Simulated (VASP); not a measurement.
Calculation: vdW-DF2, VASP's PBE PAW potentials (set 64) (plane waves; VASP).

Input for VASP

File POSCAR:
```
CdSe
1
    0.0000000000     3.2189725331     3.2189725331
    3.2189725331     0.0000000000     3.2189725331
    3.2189725331     3.2189725331     0.0000000000
Cd Se
1 1
Direct
  0.0000000000   0.0000000000   0.0000000000
  0.2500000000   0.2500000000   0.2500000000
```

KPOINTS:
```
Automatic
0
gamma
 10 10 10
```

INCAR:
```
SYSTEM = CdSe
PREC = Accurate; ENCUT = 520; LREAL = F
LASPH = T
EDIFF = 1E-7; NELM = 100; ALGO = Normal
LMAXMIX = 4
ISMEAR = 1; SIGMA = 0.1
GGA = ML; LUSE_VDW = T; AGGAC = 0.0
ZAB_VDW = -1.8867
ISIF = 2
LWAVE = F; LCHARG = F
```

POTCAR, in this order: Cd Se (PBE.64 set). Program: vasp_std.

### Question
Predict the energy per atom (σ→0) and pressure.

### Answer

```
Property                                                    Result
------------------------  ----------------------------------------
energy per atom (σ→0)                               -0.118 eV/atom
pressure                                                 -1.05 GPa
```

**OSZICAR**
```
...
DAV:   8    -0.236009887117E+00    0.53817E-04   -0.10236E-02  1282   0.134E+00    0.223E-01
DAV:   9    -0.236112905414E+00   -0.10302E-03   -0.17508E-03  1352   0.501E-01    0.512E-02
DAV:  10    -0.236147667522E+00   -0.34762E-04   -0.17491E-04  1292   0.170E-01    0.361E-02
DAV:  11    -0.236162134549E+00   -0.14467E-04   -0.41339E-05  1267   0.678E-02    0.650E-03
DAV:  12    -0.236161035520E+00    0.10990E-05   -0.26980E-06  1402   0.115E-02    0.134E-03
DAV:  13    -0.236160858954E+00    0.17657E-06   -0.20844E-07  1282   0.452E-03    0.635E-04
DAV:  14    -0.236160835468E+00    0.23487E-07   -0.11402E-08   681   0.142E-03
   1 F= -.23616084E+00 E0= -.23623081E+00  d E =0.209937E-03
```

The compound is CdSe in the zinc blende structure, whereas wurtzite is the usual form. This cell is one point of a volume scan, at 1.03 of the reference volume.
